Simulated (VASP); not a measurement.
Data:

```
CELL_PARAMETERS angstrom
      0.00000     3.49000     3.49000
      3.49000     0.00000     3.49000
      3.49000     3.49000     0.00000
ATOMIC_POSITIONS crystal
  Sr 0.99729 0.99108 0.00238
  Cl 0.24109 0.25738 0.24815
  Cl 0.76162 0.75154 0.74947
```

Calculation: PBE GGA, VASP's PBE PAW potentials (set 64) (plane waves; VASP 6.6.1). Settings: 300 eV cut-off, 4×4×4 Γ-centred mesh, Fermi-Dirac smearing of 0.050 eV, potentials Sr_sv Cl.

Question: What does the run give for the energy per atom (σ→0), largest force, band gap (on the k-mesh) with the smallest direct gap where there is one?

Answer: 
```
Property                                      Value
-----------------------------------  --------------
band gap (on the k-mesh)                    5.31 eV
smallest direct gap (on the k-mesh)         5.50 eV
energy per atom (σ→0)                -4.254 eV/atom
largest force                            0.264 eV/Å
```

The absolute energy has meaning only against runs of the same code, potentials and settings.

The structure is a typed SrCl2 crystal. The cell was not relaxed at this level, atoms are displaced from their ideal sites.
